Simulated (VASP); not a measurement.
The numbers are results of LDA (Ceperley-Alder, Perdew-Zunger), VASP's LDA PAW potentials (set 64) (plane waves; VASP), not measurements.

VASP ran on this input.

INCAR:
```
SYSTEM = SnO
PREC = Accurate
ENCUT = 520
EDIFF = 1E-7
NELM = 100
ALGO = Normal
LREAL = .FALSE.
LASPH = .TRUE.
ISMEAR = 0
SIGMA = 0.05
LMAXMIX = 4
LWAVE = .TRUE.
LCHARG = .FALSE.
LORBIT = 11
ISIF = 2
```

File KPOINTS:
```
Automatic
0
Gamma
 9 9 8
```

**POSCAR**
```
SnO
1
    3.7929538452     0.0000000000     0.0000000000
    0.0000000000     3.7929538452    -0.0000000000
    0.0000000000     0.0000000000     4.8591816577
Sn O
2 2
Direct
  0.5000000000   0.0000000000   0.7635300497
  0.0000000000   0.5000000000   0.2364699503
  0.5000000000   0.5000000000   0.0000000000
  0.0000000000   1.0000000000   1.0000000000
```

File KPOINTS_OPT:
```
k-points along high-symmetry lines
11
Line-mode
Reciprocal
  0.000000   0.000000   0.000000 ! GAMMA
  0.000000   0.500000   0.000000 ! X

  0.000000   0.500000   0.000000 ! X
  0.500000   0.500000   0.000000 ! M

  0.500000   0.500000   0.000000 ! M
  0.000000   0.000000   0.000000 ! GAMMA

  0.000000   0.000000   0.000000 ! GAMMA
  0.000000   0.000000   0.500000 ! Z

  0.000000   0.000000   0.500000 ! Z
  0.000000   0.500000   0.500000 ! R

  0.000000   0.500000   0.500000 ! R
  0.500000   0.500000   0.500000 ! A

  0.500000   0.500000   0.500000 ! A
  0.000000   0.000000   0.500000 ! Z

  0.000000   0.500000   0.000000 ! X
  0.000000   0.500000   0.500000 ! R

  0.500000   0.500000   0.000000 ! M
  0.500000   0.500000   0.500000 ! A
```

POTCAR, in this order: Sn_d O (LDA.64 set). Program: vasp_std.

Output

### OSZICAR
```
       N       E                     dE             d eps       ncg     rms          rms(c)
DAV:   1     0.398053939810E+03    0.39805E+03   -0.20790E+04  3672   0.256E+03
DAV:   2     0.263544322828E+02   -0.37170E+03   -0.36483E+03  3904   0.576E+02
DAV:   3    -0.271964710476E+02   -0.53551E+02   -0.53042E+02  4288   0.194E+02
DAV:   4    -0.292614406795E+02   -0.20650E+01   -0.20567E+01  4128   0.426E+01
DAV:   5    -0.293201523557E+02   -0.58712E-01   -0.58703E-01  4720   0.721E+00    0.114E+01
DAV:   6    -0.258148361322E+02    0.35053E+01   -0.24268E+01  6144   0.528E+01    0.482E+00
DAV:   7    -0.257634821381E+02    0.51354E-01   -0.22633E+00  4280   0.996E+00    0.252E+00
DAV:   8    -0.257366651950E+02    0.26817E-01   -0.61832E-01  5416   0.571E+00    0.105E+00
DAV:   9    -0.257100272936E+02    0.26638E-01   -0.17404E-01  5568   0.410E+00    0.240E-01
DAV:  10    -0.257117218593E+02   -0.16946E-02   -0.17733E-02  5152   0.115E+00    0.190E-01
DAV:  11    -0.257108463692E+02    0.87549E-03   -0.48641E-03  5672   0.687E-01    0.252E-02
DAV:  12    -0.257109013960E+02   -0.55027E-04   -0.57039E-04  3904   0.148E-01    0.337E-02
DAV:  13    -0.257108938246E+02    0.75713E-05   -0.58530E-05  5568   0.981E-02    0.520E-03
DAV:  14    -0.257108940210E+02   -0.19637E-06   -0.49655E-06  4896   0.246E-02    0.371E-03
DAV:  15    -0.257108939793E+02    0.41686E-07   -0.89139E-07  5248   0.125E-02
   1 F= -.25710894E+02 E0= -.25710894E+02  d E =-.605464E-06
       N       E                     dE             ncg
       N       E                     dE             ncg
```

OUTCAR:
```
------------------------ aborting loop because EDIFF is reached ----------------------------------------
  FORCE on cell =-STRESS in cart. coord.  units (eV):
  Direction    XX          YY          ZZ          XY          YZ          ZX
  --------------------------------------------------------------------------------------
  Total       -0.7712524     -0.7712524     -0.7943516      0.0000000      0.0000000      0.0000000
  in kB      -17.6761981    -17.6761981    -18.2056045      0.0000000      0.0000000      0.0000000
  external PRESSURE =     -17.8526669 kB  Pullay stress =       0.0000000 kB
  volume of cell :       69.91
      direct lattice vectors                 reciprocal lattice vectors
     3.792953845  0.000000000  0.000000000     0.263646762  0.000000000  0.000000000
     0.000000000  3.792953845  0.000000000     0.000000000  0.263646762  0.000000000
     0.000000000  0.000000000  4.859181658     0.000000000  0.000000000  0.205795969
 POSITION                                       TOTAL-FORCE (eV/Angst)
 -----------------------------------------------------------------------------------
      1.89648      0.00000      3.71013         0.000000      0.000000      0.001310
      0.00000      1.89648      1.14905        -0.000000      0.000000     -0.001310
      1.89648      1.89648      0.00000        -0.000000     -0.000000      0.000000
      0.00000      0.00000      0.00000         0.000000      0.000000      0.000000
 -----------------------------------------------------------------------------------
    total drift:                                0.000000      0.000000     -0.000000
  FREE ENERGIE OF THE ION-ELECTRON SYSTEM (eV)
  ---------------------------------------------------
  free  energy   TOTEN  =       -25.7108939793 eV

  energy  without entropy=      -25.7108933739  energy(sigma->0) =      -25.71089368

 total charge

# of ion       s       p       d       tot
------------------------------------------
    1        1.264   0.815  10.081  12.161
    2        1.264   0.815  10.081  12.161
    3        1.566   3.423   0.000   4.989
    4        1.566   3.423   0.000   4.989
--------------------------------------------------
tot          5.661   8.476  20.162  34.299
```
(Selected blocks of OUTCAR.)

The compound is SnO in the litharge structure. This cell is one point of a volume scan, at 1.06 of the reference volume.
